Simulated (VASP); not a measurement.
# ZrPbO3 (Pm-3m) in VASP: notebook, part 2 of 2

VASP 6.6.1.

## Step 4: Single point, LDA

This run uses another cell than the first one, of 13.87 Å³/atom.

INCAR reads:

```
SYSTEM = ZrPbO3
PREC = Accurate ; ENCUT = 600
EDIFF = 1E-6 ; ISMEAR = 0
SIGMA = 0.05 ; LREAL = .FALSE.
LASPH = .TRUE. ; NELM = 120
ALGO = Normal ; ISIF = 2
LWAVE = .FALSE. ; LCHARG = .FALSE.
NBANDS = 30 ; GGA_COMPAT = .FALSE.
```

KPOINTS reads:

```
Automatic mesh
0
G
  4 4 4
  0 0 0
```

POSCAR reads:

```
ZrPbO3
1.0
    4.1089260207      0.0000000000      0.0000000000
    0.0000000000      4.1089260207      0.0000000000
    0.0000000000      0.0000000000      4.1089260207
Pb Zr O
1 1 3
Direct
    0.0000000000      0.0000000000      0.0000000000
    0.5000000000      0.5000000000      0.5000000000
    0.5000000000      0.5000000000      0.0000000000
    0.5000000000      0.0000000000      0.5000000000
    0.0000000000      0.5000000000      0.5000000000
```

Potentials or basis: VASP PAW LDA potentials, release 64 (Pb_d, Zr_sv, O).

On the command line:

```
cat potpaw_LDA.64/Pb_d/POTCAR potpaw_LDA.64/Zr_sv/POTCAR potpaw_LDA.64/O/POTCAR > POTCAR
mpirun -np 1 vasp_std > vasp.out
```

OUTCAR:

```text
SYSTEM = ZrPbO3
   PREC = Accurate
   ENCUT = 600
   EDIFF = 1E-6
   ISMEAR = 0
   LREAL = .FALSE.
   LASPH = .TRUE.
   NELM = 120
   ISIF = 2

 ion  position               nearest neighbor table
   1  0.000  0.000  0.000-   3 2.91   4 2.91   5 2.91   4 2.91   5 2.91   3 2.91   5 2.91   5 2.91
                             3 2.91   4 2.91   4 2.91   3 2.91   2 3.56   2 3.56   2 3.56   2 3.56
   2  0.500  0.500  0.500-   3 2.05   4 2.05   5 2.05   3 2.05   4 2.05   5 2.05   1 3.56   1 3.56
                             1 3.56   1 3.56   1 3.56   1 3.56   1 3.56   1 3.56
   3  0.500  0.500  0.000-   2 2.05   2 2.05   1 2.91   1 2.91   1 2.91   1 2.91
   4  0.500  0.000  0.500-   2 2.05   2 2.05   1 2.91   1 2.91   1 2.91   1 2.91
   5  0.000  0.500  0.500-   2 2.05   2 2.05   1 2.91   1 2.91   1 2.91   1 2.91

  LATTYP: Found a simple cubic cell.
 ALAT       =     4.1089260207

  Lattice vectors:

 A1 = (   4.1089260207,   0.0000000000,   0.0000000000)
 A2 = (   0.0000000000,   4.1089260207,   0.0000000000)
 A3 = (   0.0000000000,   0.0000000000,   4.1089260207)

Analysis of symmetry for initial positions (statically):
=====================================================================
 Subroutine PRICEL returns:
 Original cell was already a primitive cell.

 Routine SETGRP: Setting up the symmetry group for a
 simple cubic supercell.

 Subroutine GETGRP returns: Found 48 space group operations
 (whereof 48 operations were pure point group operations)
 out of a pool of 48 trial point group operations.

The static configuration has the point symmetry O_h .

Analysis of symmetry for dynamics (positions and initial velocities):
=====================================================================
 Subroutine PRICEL returns:
 Original cell was already a primitive cell.

 Routine SETGRP: Setting up the symmetry group for a
 simple cubic supercell.

 Subroutine GETGRP returns: Found 48 space group operations
 (whereof 48 operations were pure point group operations)
 out of a pool of 48 trial point group operations.

The dynamic configuration has the point symmetry O_h .

 Subroutine INISYM returns: Found 48 space group operations
 (whereof 48 operations are pure point group operations),
 and found     1 'primitive' translations

----------------------------------------------------------------------------------------

                                     Primitive cell

  volume of cell :      69.3721

  direct lattice vectors                    reciprocal lattice vectors
     4.108926021  0.000000000  0.000000000     0.243372598  0.000000000  0.000000000
     0.000000000  4.108926021  0.000000000     0.000000000  0.243372598  0.000000000
     0.000000000  0.000000000  4.108926021     0.000000000  0.000000000  0.243372598

  length of vectors
     4.108926021  4.108926021  4.108926021     0.243372598  0.243372598  0.243372598

  position of ions in fractional coordinates (direct lattice)
     0.000000000  0.000000000  0.000000000
     0.500000000  0.500000000  0.500000000
     0.500000000  0.500000000  0.000000000
     0.500000000  0.000000000  0.500000000
     0.000000000  0.500000000  0.500000000

  ion indices of the primitive-cell ions
   primitive index   ion index
[... 33 lines left out ...]
            Coordinates               Weight
  0.000000  0.000000  0.000000      1.000000
  0.250000  0.000000  0.000000      6.000000
  0.500000  0.000000  0.000000      3.000000
  0.250000  0.250000  0.000000     12.000000
  0.500000  0.250000  0.000000     12.000000
  0.500000  0.500000  0.000000      3.000000
  0.250000  0.250000  0.250000      8.000000
  0.500000  0.250000  0.250000     12.000000
  0.500000  0.500000  0.250000      6.000000
  0.500000  0.500000  0.500000      1.000000
   k-points           NKPTS =     10   k-points in BZ     NKDIM =     10   number of bands    NBANDS=     30
   number of dos      NEDOS =    301   number of ions     NIONS =      5
   total plane-waves  NPLWV =  46656
   dimension x,y,z NGX =    36 NGY =   36 NGZ =   36
   dimension x,y,z NGXF=    72 NGYF=   72 NGZF=   72
   ions per type =               1   1   3
   NGX,Y,Z   is equivalent  to a cutoff of  14.57, 14.57, 14.57 a.u.
   NGXF,Y,Z  is equivalent  to a cutoff of  29.13, 29.13, 29.13 a.u.
 SYSTEM =  ZrPbO3
   PREC   = accura    normal or accurate (medium, high low for compatibility)
   ISTART =      0    job   : 0-new  1-cont  2-samecut
   ICHARG =      2    charge: 1-file 2-atom 10-const
   ISPIN  =      1    spin polarized calculation?
   LNONCOLLINEAR =      F non collinear calculations
   LSORBIT =      F    spin-orbit coupling
   LASPH  =      T    aspherical Exc in radial PAW
   ENCUT  =  600.0 eV  44.10 Ry    6.64 a.u.   8.21  8.21  8.21*2*pi/ulx,y,z
   NELM   =    120;   NELMIN=  2; NELMDL= -5     # of ELM steps
   EDIFF  = 0.1E-05   stopping-criterion for ELM
   LREAL  =      F    real-space projection
   EDIFFG = 0.1E-04   stopping-criterion for IOM
   NSW    =      0    number of steps for IOM
   IBRION =     -1    ionic relax: 0-MD 1-quasi-New 2-CG
   NFREE  =      0    steps in history (QN), initial steepest desc. (CG)
   ISIF   =      2    stress and relaxation
   ISYM   =      2    0-nonsym 1-usesym 2-fastsym
   POTIM  = 0.5000    time-step for ionic-motion
   TEBEG  =    0.0;   TEEND  =   0.0 temperature during run
   PSTRESS=    0.0 pullay stress
   NELECT =      44.0000    total number of electrons
   NUPDOWN=      -1.0000    fix difference up-down
   EMIN   =  10.00;   EMAX   =-10.00  energy-range for DOS
   EFERMI =   0.00;   METHOD = LEGACY
   ISMEAR =     0;   SIGMA  =   0.05  broadening in eV -4-tet -1-fermi 0-gaus
   EFERMI_NEDOS =   21; number of points for ismear=-14 and -15
   IALGO  =     38    algorithm
   IMIX   =      4    mixing-type and parameters
     AMIX     =   0.40;   BMIX     =  1.00
     AMIX_MAG =   1.60;   BMIX_MAG =  1.00
  volume/ion in A,a.u.               =      13.87        93.63
  Fermi-wavevector in a.u.,A,eV,Ry     =   1.406579  2.658049 26.918636  1.978464
  Thomas-Fermi vector in A             =   2.528925
   LORBIT       =      0    0 simple, 1 ext, 2 COOP (PROOUT), +10 PAW based schemes
   GGA     = CA    functional components
   LHFCALC =     F    Hartree Fock is set to
   AEXX    =    0.0000 exact exchange contribution
   IVDW    =     0    specifies the selected vdW correction
   LEPSILON=     F    determine dielectric tensor
   LRPA    =     F    only Hartree local field effects (RPA)
 non-spin polarized calculation
 Gauss-broadening in eV      SIGMA  =   0.05
  energy-cutoff  :      600.00
  volume of cell :       69.37
 maximum number of plane-waves:      2360
 NGX is ok and might be reduce to    36
   NGX = 17   NGY = 17   NGZ = 17

 number of electron      43.9999989 magnetization

 Free energy of the ion-electron system (eV)
  ---------------------------------------------------
  ext. energy  EPLUGINS =         0.00000000
  ---------------------------------------------------
  free energy    TOTEN  =       -43.15201378 eV

  energy without entropy =      -43.15201378  energy(sigma->0) =      -43.15201378

 E-fermi :   5.9125     XC(G=0): -11.6188

 val. band max:        5.5297222605   @ k =   0.5000   0.0000   0.0000
 cond. band min:       7.8666283943   @ k =   0.5000   0.0000   0.0000
 fundamental gap:      2.3369061338
 Fermi energy:         5.9124558896

 k-point     1 :       0.0000    0.0000    0.0000
  band No.  band energies     occupation
      1     -40.9097      2.00000
      2     -19.3175      2.00000
      3     -19.3175      2.00000
      4     -19.3175      2.00000
      5     -11.1071      2.00000
      6     -10.7029      2.00000
[... 319 lines left out ...]
     29      16.1525      0.00000
     30      16.1525      0.00000

------------------------ aborting loop because EDIFF is reached ----------------------------------------

  FORCE on cell =-STRESS in cart. coord.  units (eV):
  Direction    XX          YY          ZZ          XY          YZ          ZX
  --------------------------------------------------------------------------------------
  -------------------------------------------------------------------------------------
  Total        0.1681039      0.1681039      0.1681039     -0.0000000     -0.0000000     -0.0000000
  in kB        3.8824284      3.8824284      3.8824284     -0.0000000     -0.0000000     -0.0000000
  external PRESSURE =       3.8824284 kB  Pullay stress =       0.0000000 kB

 VOLUME and BASIS-vectors are now :
 -----------------------------------------------------------------------------
  energy-cutoff  :      600.00
  volume of cell :       69.37
      direct lattice vectors                 reciprocal lattice vectors
     4.108926021  0.000000000  0.000000000     0.243372598  0.000000000  0.000000000
     0.000000000  4.108926021  0.000000000     0.000000000  0.243372598  0.000000000
     0.000000000  0.000000000  4.108926021     0.000000000  0.000000000  0.243372598

 POSITION                                       TOTAL-FORCE (eV/Angst)
 -----------------------------------------------------------------------------------
      0.00000      0.00000      0.00000         0.000000      0.000000      0.000000
      2.05446      2.05446      2.05446         0.000000      0.000000      0.000000
      2.05446      2.05446      0.00000         0.000000      0.000000      0.000000
      2.05446      0.00000      2.05446         0.000000      0.000000      0.000000
      0.00000      2.05446      2.05446         0.000000      0.000000      0.000000
 -----------------------------------------------------------------------------------
    total drift:                                0.000000      0.000000      0.000000

  FREE ENERGIE OF THE ION-ELECTRON SYSTEM (eV)
  ---------------------------------------------------
  free  energy   TOTEN  =       -43.1520137828 eV

  energy  without entropy=      -43.1520137828  energy(sigma->0) =      -43.15201378
```

stdout:

```text
POSCAR found type information on POSCAR PbZrO
 POSCAR found :  3 types and       5 ions
 scaLAPACK will be used
 LDA part: xc-table for (Slater(with rela. corr.)+CA(PZ))
 , standard interpolation
 POSCAR, INCAR and KPOINTS ok, starting setup
 FFT: planning ... GRIDC
 FFT: planning ... GRID_SOFT
 FFT: planning ... GRID
 WAVECAR not read
 entering main loop
```

Wall time 13 s (1 thread of Intel Xeon 8481C, shared host); peak memory 0.19 GiB.

Results:

* Free energy: -43.1520 eV
* Pressure: 0.4 GPa
* Band gap on the k mesh: 2.34 eV

Caveat: spin-orbit coupling is left out, which moves the levels of the heavy elements. A k mesh can miss the band edges.

## Step 5: Overview

```tsv
cell	k mesh	smearing	gap on the mesh (eV)	pressure (GPa)
a = 4.240 Å, 5 atoms	4 × 4 × 4	gaussian 0.05 eV	2.10	-13.6
a = 4.109 Å, 5 atoms	8 × 8 × 8	gaussian 0.02 eV	2.34	0.3
a = 4.109 Å, 5 atoms	4 × 4 × 4	gaussian 0.05 eV	2.34	0.4
```

Alike in all rows: task single point; level LDA; potentials or basis VASP PAW LDA potentials, release 64 (Pb_d, Zr_sv, O); no spin polarisation; cutoff (eV) 600.

Caveats: spin-orbit coupling is left out, which moves the levels of the heavy elements; the cell stands under tension (at least some runs).

Total energies depend on the potentials used, so only differences within one code and one set of settings carry meaning.
